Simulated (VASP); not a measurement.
VASP runs on Tl share one base input (PBE GGA, plane waves, VASP's PBE PAW potentials (set 64)) and change the settings named in each case.

INCAR:
```
SYSTEM = Tl
PREC = Accurate
ENCUT = 300
EDIFF = 1E-6
NELM = 100
ALGO = Normal
LREAL = .FALSE.
LASPH = .TRUE.
ISMEAR = -1
SIGMA = 0.1
GGA = PE
LMAXMIX = 4
LWAVE = .FALSE.
LCHARG = .FALSE.
ISIF = 2
```

KPOINTS:
```
Automatic
0
G
  7 7 1
```

POSCAR:
```
Tl
1
    3.1788140000     0.0000000000     0.0000000000
    0.0000000000     3.1788140000     0.0000000000
    0.0000000000     0.0000000000    22.3577000000
Tl
3
Direct
  0.0000000000   0.0000000000   0.3578190000
  0.0000000000   0.0000000000   0.5000020000
  0.0000000000   0.0000000000   0.6421810000
```

POTCAR, in this order: Tl_d (PBE.64 set). Program: vasp_std.

```tsv
change	E(σ→0) (eV/atom)	largest force (eV/Å)	−TS (eV)
base run	-2.0173	0.168	-0.0682
GGA removed, POTCAR Tl_d (LDA.64 set)	-2.6451	0.100	-0.0676
GGA_COMPAT = .FALSE., LNONCOLLINEAR = .TRUE., LSORBIT = .TRUE., MAGMOM = 0.0 0.0 0.0 0.0 0.0 0.0 0.0 0.0 0.0, program vasp_ncl	-2.3431	[?]	[?]
KPOINTS 4×4×1 Γ-centred mesh	-2.1686	0.133	-0.0789
```

Problem. Complete the blanks.

Solution. 
- GGA_COMPAT = .FALSE., LNONCOLLINEAR = .TRUE., LSORBIT = .TRUE., MAGMOM = 0.0 0.0 0.0 0.0 0.0 0.0 0.0 0.0 0.0, program vasp_ncl, largest force (eV/Å): 0.062
- GGA_COMPAT = .FALSE., LNONCOLLINEAR = .TRUE., LSORBIT = .TRUE., MAGMOM = 0.0 0.0 0.0 0.0 0.0 0.0 0.0 0.0 0.0, program vasp_ncl, −TS (eV): -0.0455

Energies of different potentials or functionals have different zeros.  The cell holds a wide vacuum, so values per volume refer to the whole cell. Unless said otherwise, spin-orbit coupling is left out, though it shifts the bands of the heavy elements here.

Left out are runs that ran out of time, are held back, or changed the cell or the kind of run, fixed moments of cells without a moment, rows past the twelfth, gaps on odd meshes, pressures of charged cells and columns that move by less than the noise.

The cell is a hypothetical three-layer slab of simple cubic Tl with vacuum, not relaxed; real thallium is hexagonal close-packed. Energy, force and −TS still move strongly between the 4×4×1 and 7×7×1 meshes, so the values hold for the mesh given and aren't shown to be converged.
